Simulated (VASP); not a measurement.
# Gap, carriers and strain in SiGe2, part 3 of 3

Aim: the gap of SiGe2, the masses at its band edges and their response to strain. The cell is generated by rule, not measured, and may not be a known phase.

VASP 6.6.1, plane waves and PAW; the level of theory is named at each step.

Still holding for the runs below: The k-mesh is coarse for a metal.

So far. Step 3 (Bands on a dense mesh): At 35.8 GPa the cell is away from the equilibrium volume of this level: left free, it would expand. Step 5 (Orbitals for bands with HSE06, ENCUT 410): The run ends at a pressure of 39.91 GPa.

The structure was built from a prototype and need not be the compound's stable phase.

## (6) Bands with HSE06

This step: HSE06; plane waves and PAW (Si, Ge_d); invented cell (VASP 6.6.1).

A quarter of screened exact exchange corrects much of the semilocal gap error; its cost forces a coarser mesh.

The input, INCAR:

```
SYSTEM = SiGe2
PREC = Accurate
ENCUT = 410
EDIFF = 1E-06
NELM = 100
ISMEAR = 0
SIGMA = 0.02
LREAL = .FALSE.
ALGO = Normal
LHFCALC = .TRUE.
AEXX = 0.25
GGA = PE
HFSCREEN = 0.2
LASPH = .TRUE.
NBANDS = 22
PRECFOCK = Fast
LORBIT = 11
LWAVE = .FALSE.
LCHARG = .FALSE.
KPAR = 4
ISIF = 2
```

The input, POSCAR:

```
SiGe2
1.0
    0.0000000000      2.7830600000      2.7830600000
    2.7830600000      0.0000000000      2.7830600000
    2.7830600000      2.7830600000      0.0000000000
Si Ge
1 2
Direct
    0.0000000000      0.0000000000      0.0000000000
    0.2500000000      0.2500000000      0.2500000000
    0.7500000000      0.7500000000      0.7500000000
```

The input, KPOINTS:

```
Automatic mesh
0
Gamma
4 4 4
0 0 0
```

The input, KPOINTS_OPT:

```
Line mode
8
Line-mode
Reciprocal
  0.00000000   0.00000000   0.00000000 GAMMA
  0.50000000   0.00000000   0.50000000 X

  0.50000000   0.00000000   0.50000000 X
  0.50000000   0.25000000   0.75000000 W

  0.50000000   0.25000000   0.75000000 W
  0.37500000   0.37500000   0.75000000 K

  0.37500000   0.37500000   0.75000000 K
  0.00000000   0.00000000   0.00000000 GAMMA

  0.00000000   0.00000000   0.00000000 GAMMA
  0.50000000   0.50000000   0.50000000 L

  0.50000000   0.50000000   0.50000000 L
  0.62500000   0.25000000   0.62500000 U

  0.62500000   0.25000000   0.62500000 U
  0.50000000   0.25000000   0.75000000 W

  0.50000000   0.25000000   0.75000000 W
  0.50000000   0.50000000   0.50000000 L

  0.50000000   0.50000000   0.50000000 L
  0.37500000   0.37500000   0.75000000 K

  0.62500000   0.25000000   0.62500000 U
  0.50000000   0.00000000   0.50000000 X
```

The projector-augmented-wave data sets are Si and Ge_d (PBE family, release 64).

The WAVECAR or CHGCAR of an earlier step is read.

Started as:

```console
> mpirun -np 4 vasp_std
```

What it wrote:

```text
[banner, memory and clock lines left out]
running    4 mpi-ranks, on    1 nodes
[...]
LDA part: xc-table for (Slater+PW92), standard interpolation
 found WAVECAR, reading the header
 POSCAR, INCAR and KPOINTS ok, starting setup
[...]
reading WAVECAR
 the WAVECAR file was read successfully
 initial charge from wavefunction
 entering main loop
       N       E                     dE             d eps       ncg     rms          rms(c)
DAV:   1    -0.139341827402E+02   -0.13934E+02   -0.96940E-01   464   0.198E+01    0.263E+00
DAV:   2    -0.139269021848E+02    0.72806E-02   -0.45146E-02   470   0.350E+00    0.170E+00
DAV:   3    -0.139244476443E+02    0.24545E-02   -0.67735E-03   486   0.165E+00    0.102E+00
DAV:   4    -0.139241125948E+02    0.33505E-03   -0.82167E-04   528   0.484E-01    0.591E-01
[...]
DAV:   9    -0.139239324969E+02    0.25835E-05   -0.53005E-07   230   0.570E-03    0.377E-02
DAV:  10    -0.139239313895E+02    0.11074E-05   -0.18914E-07   230   0.339E-03    0.217E-02
DAV:  11    -0.139239307941E+02    0.59540E-06   -0.10276E-07   230   0.221E-03
   1 F= -.13923931E+02 E0= -.13923268E+02  d E =-.132503E-02
 Start KPOINTS_OPT (optional k-point list driver)
k-point batch [1-8\80]
       N       E                     dE             ncg
DAV:   1    -0.595543776418E+03   -0.51371E+04      424
DAV:   2    -0.235942877575E+04   -0.17639E+04      364
DAV:   3    -0.258619824726E+04   -0.22677E+03      400
DAV:   4    -0.259630733647E+04   -0.10109E+02      406
DAV:   5    -0.259657005850E+04   -0.26272E+00      432
DAV:   6    -0.259657820988E+04   -0.81514E-02      438
DAV:   7    -0.259657861069E+04   -0.40081E-03      470
DAV:   8    -0.259657863335E+04   -0.22659E-04      368
DAV:   9    -0.259657863408E+04   -0.72801E-06      280
k-point batch [9-16\80]
|                     _     ____    _    _    _____     _                     |
|                    | |   |  _ \  | |  | |  / ____|   | |                    |
|                    | |   | |_) | | |  | | | |  __    | |                    |
|                    |_|   |  _ <  | |  | | | | |_ |   |_|                    |
|                     _    | |_) | | |__| | | |__| |    _                     |
|                    (_)   |____/   \____/   \_____|   (_)                    |
|                                                                             |
|                                                                             |
|     internal error in CHECK_GEN_LAYOUT: G-vectors changed at ik:10 old:     |
|     792 new: 791                                                            |
|                                                                             |
|     If you are not a developer, you should not encounter this problem.      |
|     Please submit a bug report.                                             |
|                                                                             |

|                     _     ____    _    _    _____     _                     |
|                    | |   |  _ \  | |  | |  / ____|   | |                    |
|                    | |   | |_) | | |  | | | |  __    | |                    |
|                    |_|   |  _ <  | |  | | | | |_ |   |_|                    |
|                     _    | |_) | | |__| | | |__| |    _                     |
|                    (_)   |____/   \____/   \_____|   (_)                    |
|                                                                             |
|                                                                             |
|     internal error in CHECK_GEN_LAYOUT: G-vectors changed at ik:10 old:     |
|     792 new: 791                                                            |
|                                                                             |
|     If you are not a developer, you should not encounter this problem.      |
|     Please submit a bug report.                                             |
|                                                                             |

|                     _     ____    _    _    _____     _                     |
|                    | |   |  _ \  | |  | |  / ____|   | |                    |
|                    | |   | |_) | | |  | | | |  __    | |                    |
|                    |_|   |  _ <  | |  | | | | |_ |   |_|                    |
|                     _    | |_) | | |__| | | |__| |    _                     |
|                    (_)   |____/   \____/   \_____|   (_)                    |
|                                                                             |
|                                                                             |
|     internal error in CHECK_GEN_LAYOUT: G-vectors changed at ik:10 old:     |
|     792 new: 791                                                            |
|                                                                             |
|     If you are not a developer, you should not encounter this problem.      |
|     Please submit a bug report.                                             |
|                                                                             |

|                     _     ____    _    _    _____     _                     |
|                    | |   |  _ \  | |  | |  / ____|   | |                    |
|                    | |   | |_) | | |  | | | |  __    | |                    |
|                    |_|   |  _ <  | |  | | | | |_ |   |_|                    |
|                     _    | |_) | | |__| | | |__| |    _                     |
|                    (_)   |____/   \____/   \_____|   (_)                    |
|                                                                             |
|                                                                             |
|     internal error in CHECK_GEN_LAYOUT: G-vectors changed at ik:10 old:     |
|     792 new: 791                                                            |
|                                                                             |
|     If you are not a developer, you should not encounter this problem.      |
|     Please submit a bug report.                                             |
|                                                                             |

1
1
1
1
```

The job ended after 2 min (4 MPI ranks of AMD EPYC 9R45, shared host).

The run ended with an error.

VASP's message: “internal error in CHECK_GEN_LAYOUT: G-vectors changed at ik:10 old: 792 new: 791”. No number of this run is used.

## (7) Orbitals for bands with HSE06, ENCUT 417

Against the failed run before it, this one has the cutoff, the threshold and the exact exchange changed.

This step: PBE; plane waves and PAW (Si, Ge_d); invented cell (VASP 6.6.1).

The input, INCAR:

```
SYSTEM = SiGe2
PREC = Accurate
ENCUT = 417
EDIFF = 1E-05
NELM = 100
ISMEAR = 0
SIGMA = 0.02
LREAL = .FALSE.
ALGO = Normal
GGA = PE
NBANDS = 22
LORBIT = 11
LWAVE = .TRUE.
LCHARG = .FALSE.
KPAR = 4
```

POSCAR is that of step 6.

KPOINTS is that of step 6.

Started as:

```console
> mpirun -np 4 vasp_std
```

What it wrote:

```text
[... set-up lines as in an earlier step ...]
 entering main loop
       N       E                     dE             d eps       ncg     rms          rms(c)
DAV:   1     0.189427978828E+03    0.18943E+03   -0.13672E+04   404   0.357E+03
DAV:   2     0.141218776268E+02   -0.17531E+03   -0.16785E+03   352   0.566E+02
DAV:   3    -0.110969734552E+02   -0.25219E+02   -0.24843E+02   400   0.133E+02
DAV:   4    -0.117953069886E+02   -0.69833E+00   -0.69755E+00   376   0.261E+01
[...]
DAV:   9    -0.115743410975E+02   -0.10198E-03   -0.69866E-04   394   0.158E-01    0.924E-02
DAV:  10    -0.115743309778E+02    0.10120E-04   -0.55448E-05   494   0.125E-01    0.286E-02
DAV:  11    -0.115743323803E+02   -0.14025E-05   -0.67465E-06   258   0.362E-02
   1 F= -.11574332E+02 E0= -.11573670E+02  d E =-.132503E-02
 writing wavefunctions
```

Elapsed: 2.4 s, on 4 MPI ranks; peak memory 0.51 GiB.

Parts of OUTCAR (step 7):

```text
  Total       10.6292069     10.6292069     10.6292069      0.0000000      0.0000000      0.0000000
  in kB      395.0151398    395.0151398    395.0151398      0.0000000      0.0000000      0.0000000
  external PRESSURE =     395.0151398 kB  Pullay stress =       0.0000000 kB

 POSITION                                       TOTAL-FORCE (eV/Angst)
 -----------------------------------------------------------------------------------
      0.00000      0.00000      0.00000        -0.000000      0.000000     -0.000000
      1.39153      1.39153      1.39153        -0.000000      0.000000     -0.000000
      4.17459      4.17459      4.17459         0.000000     -0.000000      0.000000
 -----------------------------------------------------------------------------------
    total drift:                                0.000000      0.000000      0.000000

  FREE ENERGIE OF THE ION-ELECTRON SYSTEM (eV)
  ---------------------------------------------------
  free  energy   TOTEN  =       -11.5743323803 eV

  energy  without entropy=      -11.5730073456  energy(sigma->0) =      -11.57366986

[... 1 part as in an earlier step ...]

[... 2 further parts left out ...]
[key lines of the parts left out:]
E-fermi :  10.2891
```

Numbers from this step:

| Item | Value |
| --- | --- |
| SCF cycles | 11 |
| pressure | 39.50 GPa |

The run ends at a pressure of 39.50 GPa.

## (8) Bands with HSE06 (run 2)

This step: HSE06; plane waves and PAW (Si, Ge_d); invented cell (VASP 6.6.1).

The input, INCAR:

```
SYSTEM = SiGe2
PREC = Accurate
ENCUT = 417
EDIFF = 1E-06
NELM = 100
ISMEAR = 0
SIGMA = 0.02
LREAL = .FALSE.
ALGO = Normal
LHFCALC = .TRUE.
AEXX = 0.25
GGA = PE
HFSCREEN = 0.2
LASPH = .TRUE.
NBANDS = 22
PRECFOCK = Fast
LORBIT = 11
LWAVE = .FALSE.
LCHARG = .FALSE.
KPAR = 4
ISIF = 2
```

POSCAR is that of step 7.

KPOINTS is that of step 7.

KPOINTS_OPT is that of step 6.

The WAVECAR or CHGCAR of an earlier step is read.

Started as:

```console
> mpirun -np 4 vasp_std
```

What it wrote:

```text
[... set-up lines as in an earlier step ...]
 entering main loop
       N       E                     dE             d eps       ncg     rms          rms(c)
DAV:   1    -0.139341600489E+02   -0.13934E+02   -0.97522E-01   464   0.198E+01    0.263E+00
DAV:   2    -0.139268028956E+02    0.73572E-02   -0.45401E-02   476   0.351E+00    0.170E+00
DAV:   3    -0.139243376982E+02    0.24652E-02   -0.68561E-03   492   0.166E+00    0.102E+00
DAV:   4    -0.139240023690E+02    0.33533E-03   -0.82199E-04   522   0.485E-01    0.592E-01
[...]
DAV:   9    -0.139238200263E+02    0.25461E-05   -0.52828E-07   230   0.571E-03    0.378E-02
DAV:  10    -0.139238189858E+02    0.10405E-05   -0.18612E-07   230   0.338E-03    0.218E-02
DAV:  11    -0.139238182422E+02    0.74358E-06   -0.10419E-07   230   0.221E-03
   1 F= -.13923818E+02 E0= -.13923156E+02  d E =-.132503E-02
 Start KPOINTS_OPT (optional k-point list driver)
k-point batch [1-8\80]
       N       E                     dE             ncg
DAV:   1    -0.691813892269E+03   -0.50937E+04      428
DAV:   2    -0.237838149880E+04   -0.16866E+04      352
DAV:   3    -0.258701154111E+04   -0.20863E+03      376
DAV:   4    -0.259646081135E+04   -0.94493E+01      424
DAV:   5    -0.259679067407E+04   -0.32986E+00      424
DAV:   6    -0.259680106422E+04   -0.10390E-01      450
DAV:   7    -0.259680154073E+04   -0.47651E-03      478
DAV:   8    -0.259680155654E+04   -0.15811E-04      374
DAV:   9    -0.259680155706E+04   -0.52031E-06      280
[...]
k-point batch [73-80\80]
       N       E                     dE             ncg
DAV:   1    -0.651874931837E+03   -0.90372E+04      404
DAV:   2    -0.245561584219E+04   -0.18037E+04      352
DAV:   3    -0.270276790714E+04   -0.24715E+03      412
DAV:   4    -0.271247641892E+04   -0.97085E+01      430
DAV:   5    -0.271267384440E+04   -0.19743E+00      456
DAV:   6    -0.271267918490E+04   -0.53405E-02      436
DAV:   7    -0.271267941079E+04   -0.22589E-03      450
DAV:   8    -0.271267941983E+04   -0.90366E-05      366
DAV:   9    -0.271267942024E+04   -0.40512E-06      278
```

Elapsed: 11 min, on 4 MPI ranks; peak memory 0.98 GiB; 44 min of CPU time.

OUTCAR, selected parts (step 8):

```text
  Total       10.0126334     10.0126334     10.0126334     -0.0000000     -0.0000000     -0.0000000
  in kB      372.1013060    372.1013060    372.1013060     -0.0000000     -0.0000000     -0.0000000
  external PRESSURE =     372.1013060 kB  Pullay stress =       0.0000000 kB

 POSITION                                       TOTAL-FORCE (eV/Angst)
 -----------------------------------------------------------------------------------
      0.00000      0.00000      0.00000        -0.000000     -0.000000     -0.000000
      1.39153      1.39153      1.39153        -0.000000     -0.000000     -0.000000
      4.17459      4.17459      4.17459         0.000000      0.000000      0.000000
 -----------------------------------------------------------------------------------
    total drift:                                0.000000      0.000002     -0.000001

  FREE ENERGIE OF THE ION-ELECTRON SYSTEM (eV)
  ---------------------------------------------------
  free  energy   TOTEN  =       -13.9238182422 eV

  energy  without entropy=      -13.9224932075  energy(sigma->0) =      -13.92315572

[... 1 part as in an earlier step ...]

[... 2 further parts left out ...]
[key lines of the parts left out:]
E-fermi :  10.3403
```

The k-mesh is coarse for exact exchange; levels may shift by about 0.1 eV on a finer one.

Numbers from this step:

```yaml
free_energy_toten: -13.92 eV
energy_at_zero_smearing: -13.92 eV
fermi_energy: 10.34 eV
pressure: 37.21 GPa
```

## (9) What came out

```
gap, PBEsol                            : none
gap with spin-orbit coupling           : none
gap, HSE06 without spin-orbit coupling : none
```

What this shows: At this level the bands overlap or touch. Masses were not obtained, since there is no gap at this level. The strain response was not obtained, since there is no gap at this level.

[Lines on the potential files, build, host, timing and source positions are cut from VASP's logs without a mark.]

[Logs are printed without paths, hosts, clocks, repeated set-up lines and the standing remarks that a program may print on its own settings, such as how far it seeks lower states.]

[Hosts, paths, dates, database ids (printed as entryN), source tags and the programs' standing remarks are cut or masked in the printed files.]

[In band tables of VASP the shares of atoms and orbitals are scaled to a sum of 1 inside the atoms' spheres.]
